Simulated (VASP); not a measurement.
# SiC in VASP: how settings move the PBE single point, part 2 of 2

VASP 6.6.1, plane waves, PAW; reference level PBE.

**5. Try 3**

Input file INCAR:

```
ENCUT = 520.000000
SIGMA = 0.020000
EDIFF = 1.00e-07
PREC = Accurate
IBRION = -1
ISIF = 2
ISMEAR = -1
NBANDS = 16
NELM = 120
NSW = 0
LASPH = .TRUE.
LCHARG = .FALSE.
LWAVE = .FALSE.
LREAL = .FALSE.
GGA = PE
```

Input file KPOINTS:

```
KPOINTS created by Atomic Simulation Environment
0
Gamma
12 12 6
0 0 0
```

Input file POSCAR:

```
Si C
 1.0000000000000000
     3.0753562392093943    0.0000000000000000   -0.0000000000000000
    -1.5376781196046971    2.6633366288423082    0.0000000000000000
    -0.0000000000000000    0.0000000000000000    5.0481080910129448
 Si  C
   2   2
Cartesian
 -0.0000000000000001  1.7755577525615387 -0.0020616419070018
  1.5376781196046969  0.8877788762807693  2.5219924035994703
 -0.0000000000000001  1.7755577525615387  1.8951021760368558
  1.5376781196046969  0.8877788762807693  4.4191562215433278
```

Run with:

```console
$ mpirun -np 1 vasp_std
```

Printed to the terminal (iteration lines stand in OSZICAR):

```text
POSCAR found type information on POSCAR SiC
 POSCAR found :  2 types and       4 ions
 LDA part: xc-table for (Slater+PW92), standard interpolation
 POSCAR, INCAR and KPOINTS ok, starting setup
 FFT: planning ... GRIDC
 FFT: planning ... GRID_SOFT
 FFT: planning ... GRID
 WAVECAR not read
 entering main loop
```

OSZICAR:

```text
N       E                     dE             d eps       ncg     rms          rms(c)
DAV:   1     0.261370632628E+02    0.26137E+02   -0.72037E+03  2432   0.896E+02
DAV:   2    -0.312730374260E+02   -0.57410E+02   -0.52368E+02  3512   0.158E+02
DAV:   3    -0.338126347926E+02   -0.25396E+01   -0.25286E+01  3200   0.305E+01
DAV:   4    -0.338312987203E+02   -0.18664E-01   -0.18661E-01  2992   0.321E+00
DAV:   5    -0.338314843507E+02   -0.18563E-03   -0.18563E-03  3168   0.302E-01    0.125E+01
DAV:   6    -0.301910299824E+02    0.36405E+01   -0.65249E+00  3064   0.157E+01    0.563E+00
DAV:   7    -0.301210527650E+02    0.69977E-01   -0.11265E+00  3448   0.617E+00    0.249E+00
DAV:   8    -0.301043671619E+02    0.16686E-01   -0.47662E-02  2768   0.139E+00    0.629E-01
DAV:   9    -0.301027653723E+02    0.16018E-02   -0.76106E-03  3136   0.591E-01    0.123E-01
DAV:  10    -0.301030783746E+02   -0.31300E-03   -0.10220E-03  2968   0.185E-01    0.573E-02
DAV:  11    -0.301031047563E+02   -0.26382E-04   -0.95556E-05  2856   0.695E-02    0.136E-02
DAV:  12    -0.301031058358E+02   -0.10794E-05   -0.66265E-06  3088   0.163E-02    0.404E-03
DAV:  13    -0.301031063716E+02   -0.53584E-06   -0.48612E-07  3080   0.456E-03    0.252E-03
DAV:  14    -0.301031063777E+02   -0.61100E-08   -0.29061E-08  1832   0.115E-03
   1 F= -.30103106E+02 E0= -.30103106E+02  d E =-.294199E-11
```

From OUTCAR:

```text
k-points           NKPTS =     76   k-points in BZ     NKDIM =     76   number of bands    NBANDS=     16

   NELECT =      16.0000    total number of electrons

   dimension x,y,z NGX =    24 NGY =   24 NGZ =   40
   dimension x,y,z NGXF=    48 NGYF=   48 NGZF=   80

  energy-cutoff  :      520.00
  volume of cell :       41.35
      direct lattice vectors                 reciprocal lattice vectors
     3.075356239  0.000000000  0.000000000     0.325165582  0.187734436  0.000000000
    -1.537678120  2.663336629  0.000000000     0.000000000  0.375468872  0.000000000
     0.000000000  0.000000000  5.048108091     0.000000000  0.000000000  0.198094015

 k-points in reciprocal lattice and weights: KPOINTS created by Atomic Simulation Env
   0.00000000  0.00000000  0.00000000       0.001
   0.08333333  0.00000000  0.00000000       0.007
   0.16666667  0.00000000  0.00000000       0.007
   0.25000000  0.00000000  0.00000000       0.007
   0.33333333  0.00000000  0.00000000       0.007
   0.41666667  0.00000000  0.00000000       0.007
   0.50000000  0.00000000  0.00000000       0.003
   0.08333333  0.08333333  0.00000000       0.007
[... 68 more k-points ...]

 E-fermi :   8.6737

 k-point     1 :       0.0000    0.0000    0.0000
  band No.  band energies     occupation
      1      -7.3083      2.00000
      2      -3.7417      2.00000
      3      -0.4360      2.00000
      4       6.9484      2.00000
      5       6.9484      2.00000
      6       8.1517      2.00000
      7       8.2644      2.00000
      8       8.2644      2.00000
      9      13.0745      0.00000
     10      14.4749      0.00000
     11      14.9339      0.00000
     12      14.9339      0.00000
     13      16.0130      0.00000
     14      17.2235      0.00000
     15      17.2235      0.00000
     16      19.6043      0.00000

 k-point     2 :       0.0833    0.0000    0.0000
  band No.  band energies     occupation
      1      -7.1877      2.00000
      2      -3.6388      2.00000
      3      -0.3248      2.00000
      4       6.2643      2.00000
      5       6.7374      2.00000
      6       7.8022      2.00000
      7       8.0744      2.00000
      8       8.1979      2.00000
      9      13.4821      0.00000
     10      14.4646      0.00000
     11      14.9522      0.00000
     12      15.1846      0.00000
     13      16.1927      0.00000
     14      16.9580      0.00000
     15      17.5260      0.00000
     16      18.6699      0.00000

 k-point     3 :       0.1667    0.0000    0.0000
  band No.  band energies     occupation
      1      -6.8291      2.00000
      2      -3.3389      2.00000
      3      -0.0004      2.00000
      4       4.7758      2.00000
      5       6.2603      2.00000
      6       6.6880      2.00000
      7       7.7917      2.00000
      8       7.9774      2.00000
      9      13.1432      0.00000
     10      15.0301      0.00000
     11      15.3767      0.00000
     12      15.5770      0.00000
     13      15.7201      0.00000
     14      17.3552      0.00000
     15      17.8276      0.00000
     16      18.1800      0.00000

[... the tables of k-points 4 to 76 left out ...]

  Total        0.9067968      0.9067968      0.8612243      0.0000000      0.0000000      0.0000000
  in kB       35.1374650     35.1374650     33.3715774      0.0000000      0.0000000      0.0000000
  external PRESSURE =      34.5488358 kB  Pullay stress =       0.0000000 kB

 POSITION                                       TOTAL-FORCE (eV/Angst)
 -----------------------------------------------------------------------------------
      0.00000      1.77556      5.04605         0.000000      0.000000      0.003132
      1.53768      0.88778      2.52199        -0.000000      0.000000      0.003132
      0.00000      1.77556      1.89510         0.000000      0.000000     -0.003132
      1.53768      0.88778      4.41916        -0.000000      0.000000     -0.003132
 -----------------------------------------------------------------------------------
    total drift:                               -0.000000     -0.000000     -0.000127

  FREE ENERGIE OF THE ION-ELECTRON SYSTEM (eV)
  ---------------------------------------------------
  free  energy   TOTEN  =       -30.1031063777 eV

  energy  without entropy=      -30.1031063777  energy(sigma->0) =      -30.10310638
```

It took 34 s on 1 MPI rank of Intel Xeon Platinum 8488C, shared host; peak memory 0.18 GiB.

Changed: the same input. The run ends normally. Against the reference the energy moves by less than 0.1 meV/atom.

**6. All runs together**

What follows sums up all 2 parts.

| run | changed | ending | energy change (meV/atom) | pressure (GPa) | gap on the mesh (eV; negative: overlap) | electronic steps | time | usable |
| --- | --- | --- | --- | --- | --- | --- | --- | --- |
| ref. | – | converged | 0 | 3.5 | 2.27 | 14 | 28 s | yes |
| 1 | ENCUT = 800, NELECT = 15.9, NELM = 89 | converged | – | -1.1 | – | 14 | 55 s | no |
| 2 | METAGGA = M06L, NELM = 56 | not converged | – | – | – | 56 | 7.4 min | no |
| 3 | the same input | converged | 0.0 | 3.5 | 2.27 | 14 | 34 s | yes |

